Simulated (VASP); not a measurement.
Set up this calculation in VASP 6.6.1, as the native input.

```yaml
Task: single point
Functional: PBE
Potentials_or_basis: VASP PAW PBE potentials, release 64 (Hg, Lu)
Cutoff: 520 eV
k_mesh: 3 × 3 × 3
Occupations: fermi-dirac, width 0.05 eV
Spin: no spin polarisation
Dipole_correction: no
Further_INCAR_settings: ALGO = Fast; EDIFF = 1e-07; NBANDS = 71
```

The structure of LuHg3 lies in POSCAR:

```
LuHg3
1.0
    3.6643600000      5.4820210000      0.0578890000
    3.6479790000     -5.4709000000     -0.0389760000
   -0.0126380000     -0.0439420000     -4.9749840000
Hg Lu
6 2
Direct
    0.3065195511      0.1185091307      0.7484414218
    0.6988592426      0.8803869879      0.2507594596
    0.1252335378      0.3172307865      0.2425236457
    0.8762842335      0.6872867363      0.7460417019
    0.8232288895      0.1748731793      0.7596691849
    0.1842665199      0.8210537154      0.2658313303
    0.3555056045      0.6239509929      0.7371922704
    0.6341916174      0.3583943286      0.2460341463
```

The cell was built by a generator and needn't be a form met in nature.

One way to write it, as run:

INCAR

```
SYSTEM = LuHg3
ALGO = Fast
EDIFF = 1E-7
ENCUT = 520
GGA = PE
ISIF = 2
ISMEAR = -1
LASPH = .True.
LCHARG = .True.
LELF = .True.
LREAL = .False.
LVHAR = .True.
LWAVE = .False.
NBANDS = 71
NELM = 100
PREC = Accurate
SIGMA = 0.05
```

KPOINTS

```
k-points
0
Gamma
  3 3 3
  0 0 0
```

Potentials or basis: VASP PAW PBE potentials, release 64 (Hg, Lu).

Run with:

```sh
$ cat potpaw_PBE.64/Hg/POTCAR potpaw_PBE.64/Lu/POTCAR > POTCAR
$ mpirun -np 1 vasp_std > vasp.out
```

Results of the run:

- Pressure: -2.8 GPa
- Largest force: 0.461 eV/Å
- Band gap on the k mesh: none (metal or under the smearing width)

Caveat: the k mesh is coarse (spacing up to 0.42 Å⁻¹), so the values aren't converged.

It took 7.9 min on 1 thread of Intel(R) Xeon(R) 6975P-C (Granite Rapids), on a shared host, peak memory 0.4 GiB.
